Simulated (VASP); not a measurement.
OSZICAR of a VASP run on CuZn (atoms displaced from the Pm-3m structure):

File OSZICAR:
```
       N       E                     dE             d eps       ncg     rms          rms(c)
DAV:   1     0.889090787098E+02    0.88909E+02   -0.83569E+03 20836   0.170E+03
DAV:   2    -0.403464561874E+01   -0.92944E+02   -0.90375E+02 20071   0.277E+02
DAV:   3    -0.604413274413E+01   -0.20095E+01   -0.20053E+01 24859   0.544E+01
DAV:   4    -0.605533931249E+01   -0.11207E-01   -0.11196E-01 22606   0.353E+00
DAV:   5    -0.605548773143E+01   -0.14842E-03   -0.14842E-03 26193   0.440E-01    0.947E+00
DAV:   6    -0.589777996835E+01    0.15771E+00   -0.16896E+01 21449   0.102E+02    0.597E+00
DAV:   7    -0.498960449955E+01    0.90818E+00   -0.37647E+00 20971   0.987E+01    0.222E+00
DAV:   8    -0.499228203147E+01   -0.26775E-02   -0.18485E-01 26863   0.572E+00    0.126E+00
DAV:   9    -0.498261948056E+01    0.96626E-02   -0.21988E-02 24223   0.369E+00    0.521E-02
DAV:  10    -0.498262456086E+01   -0.50803E-05   -0.49817E-04 25998   0.329E-01    0.254E-02
DAV:  11    -0.498262501470E+01   -0.45384E-06   -0.19639E-05 29569   0.919E-02    0.123E-02
DAV:  12    -0.498262422572E+01    0.78897E-06   -0.79145E-07 13616   0.272E-02
   1 F= -.49826242E+01 E0= -.49822558E+01  d E =-.736907E-03
```

Question: Which electronic solver shows in the log?

Answer: It is blocked Davidson (ALGO = Normal, or the opening steps of other solvers). The INCAR had ALGO = Normal.

Question: Can the final energy be trusted as converged?

Answer: The calculation finished and met its thresholds. It stopped with EDIFF = 1E-6, NELM = 100 (PBE GGA, plane waves, VASP's PBE PAW potentials (set 64)).

The structure is a typed CuZn crystal (Pm-3m). The cell was not relaxed at this level, atoms are displaced from their ideal sites. The electron count is odd and the run is not spin-polarised, which forces a metal.
